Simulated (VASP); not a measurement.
Output of a VASP run:

OSZICAR:
```
       N       E                     dE             d eps       ncg     rms          rms(c)
DAV:   1     0.195884572330E+02    0.19588E+02   -0.84376E+03  3198   0.137E+03
DAV:   2    -0.818339414413E+02   -0.10142E+03   -0.97726E+02  3640   0.326E+02
DAV:   3    -0.851197143090E+02   -0.32858E+01   -0.32199E+01  4025   0.521E+01
DAV:   4    -0.851694812988E+02   -0.49767E-01   -0.49451E-01  3700   0.586E+00
DAV:   5    -0.851702675957E+02   -0.78630E-03   -0.78937E-03  4070   0.597E-01    0.268E+01
DAV:   6    -0.777742315911E+02    0.73960E+01   -0.14006E+01  3541   0.393E+01    0.101E+01
DAV:   7    -0.778643544006E+02   -0.90123E-01   -0.51916E-01  3420   0.823E+00    0.568E+00
DAV:   8    -0.770307486937E+02    0.83361E+00   -0.37917E-01  3635   0.759E+00    0.787E-01
DAV:   9    -0.778570348617E+02   -0.82629E+00   -0.49648E-01  3447   0.762E+00    0.728E-01
DAV:  10    -0.778718143889E+02   -0.14780E-01   -0.40989E-02  3414   0.265E+00    0.402E-01
DAV:  11    -0.778342679664E+02    0.37546E-01   -0.43986E-02  3575   0.216E+00    0.250E-01
DAV:  12    -0.778679865030E+02   -0.33719E-01   -0.10835E-02  3199   0.176E+00    0.127E-01
DAV:  13    -0.778682762212E+02   -0.28972E-03   -0.95418E-04  3396   0.509E-01    0.999E-02
DAV:  14    -0.778688985372E+02   -0.62232E-03   -0.82258E-04  3371   0.338E-01    0.522E-02
DAV:  15    -0.778689984356E+02   -0.99898E-04   -0.61037E-05  3602   0.101E-01    0.385E-02
DAV:  16    -0.778690010357E+02   -0.26001E-05   -0.22580E-04  3647   0.135E-01    0.488E-03
DAV:  17    -0.778690071038E+02   -0.60681E-05   -0.22937E-05  3256   0.736E-02    0.262E-03
DAV:  18    -0.778690109424E+02   -0.38386E-05   -0.55040E-07  3779   0.115E-02    0.178E-03
DAV:  19    -0.778690118362E+02   -0.89384E-06   -0.65164E-07  3388   0.106E-02    0.694E-04
DAV:  20    -0.778690125959E+02   -0.75972E-06   -0.47014E-08  1646   0.223E-03    0.222E-04
DAV:  21    -0.778690135766E+02   -0.98066E-06   -0.32324E-08  1640   0.236E-03    0.201E-04
DAV:  22    -0.778690137154E+02   -0.13883E-06   -0.35458E-09  1622   0.796E-04    0.806E-05
DAV:  23    -0.778690137035E+02    0.11985E-07   -0.11839E-09  1607   0.347E-04
   1 F= -.77869014E+02 E0= -.77869014E+02  d E =0.000000E+00
       N       E                     dE             ncg
```

**OUTCAR**
```
------------------------ aborting loop because EDIFF is reached ----------------------------------------
  FORCE on cell =-STRESS in cart. coord.  units (eV):
  Direction    XX          YY          ZZ          XY          YZ          ZX
  --------------------------------------------------------------------------------------
  Total        0.0021057      0.0021057      0.0021057      0.0000000      0.0000000     -0.0000000
  in kB        0.1535209      0.1535209      0.1535209      0.0000000      0.0000000     -0.0000000
  external PRESSURE =       0.1535209 kB  Pullay stress =       0.0000000 kB
  volume of cell :       21.98
      direct lattice vectors                 reciprocal lattice vectors
     0.000000000  2.223170193  2.223170193    -0.224904059  0.224904059  0.224904059
     2.223170193  0.000000000  2.223170193     0.224904059 -0.224904059  0.224904059
     2.223170193  2.223170193  0.000000000     0.224904059  0.224904059 -0.224904059
 POSITION                                       TOTAL-FORCE (eV/Angst)
 -----------------------------------------------------------------------------------
      0.00000      0.00000      0.00000        -0.000000      0.000000      0.000000
      2.22317      2.22317      2.22317         0.000000     -0.000000     -0.000000
 -----------------------------------------------------------------------------------
    total drift:                                0.000000     -0.000000     -0.000000
  FREE ENERGIE OF THE ION-ELECTRON SYSTEM (eV)
  ---------------------------------------------------
  free  energy   TOTEN  =       -77.8690137035 eV

  energy  without entropy=      -77.8690137035  energy(sigma->0) =      -77.86901370

 total charge

# of ion       s       p       d       tot
------------------------------------------
    1        0.278   6.278   2.416   8.973
    2        0.882   1.583   0.000   2.465
--------------------------------------------------
tot          1.159   7.862   2.416  11.437
```
(Selected blocks of OUTCAR.)

**POSCAR**
```
TaC
1
   -0.0000000000     2.2231701934     2.2231701934
    2.2231701934     0.0000000000     2.2231701934
    2.2231701934     2.2231701934     0.0000000000
Ta C
1 1
Direct
  0.0000000000   0.0000000000   0.0000000000
  0.5000000000   0.5000000000   0.5000000000
```

Question: Write an INCAR and KPOINTS that could have produced this output.

Answer: Several could match; the one computed here: the input of the run itself, SCAN meta-GGA, plane waves, VASP's PBE PAW potentials (set 64).

### INCAR
```
! general
SYSTEM  = TaC
PREC    = Accurate
ENCUT   = 520
LREAL   = .FALSE.
LASPH   = .TRUE.   ! aspherical one-centre terms

! electronic loop
EDIFF   = 1E-7   ! SCF stop (eV)
NELM    = 100   ! most electronic steps
ALGO    = Normal
LMAXMIX = 6   ! l cut-off of mixed one-centre charges
LMIXTAU = .TRUE.

! smearing
ISMEAR  = -5

! functional
METAGGA = SCAN

! ions
ISIF    = 2   ! forces and stress, cell fixed

! output
LWAVE   = .FALSE.
LCHARG  = .FALSE.
LORBIT  = 11
NEDOS   = 601   ! DOS grid
```

### KPOINTS_OPT
```
k-points along high-symmetry lines
10
Line-mode
Reciprocal
  0.000000   0.000000   0.000000 ! GAMMA
  0.500000   0.000000   0.500000 ! X

  0.500000   0.000000   0.500000 ! X
  0.625000   0.250000   0.625000 ! U

  0.375000   0.375000   0.750000 ! K
  0.000000   0.000000   0.000000 ! GAMMA

  0.000000   0.000000   0.000000 ! GAMMA
  0.500000   0.500000   0.500000 ! L

  0.500000   0.500000   0.500000 ! L
  0.500000   0.250000   0.750000 ! W

  0.500000   0.250000   0.750000 ! W
  0.500000   0.000000   0.500000 ! X
```

File KPOINTS:
```
Automatic mesh
0
Gamma
16 16 16
0 0 0
```

POTCAR, in this order: Ta_pv C (PBE.64 set). Program: vasp_std.

For a metal the tetrahedron method with Blöchl corrections gives inexact stress and forces.

The structure comes from a measured TaC entry (Fm-3m) of the Crystallography Open Database, whose conditions weren't checked. It was relaxed first. The electron count is odd and the run is not spin-polarised, which forces a metal.
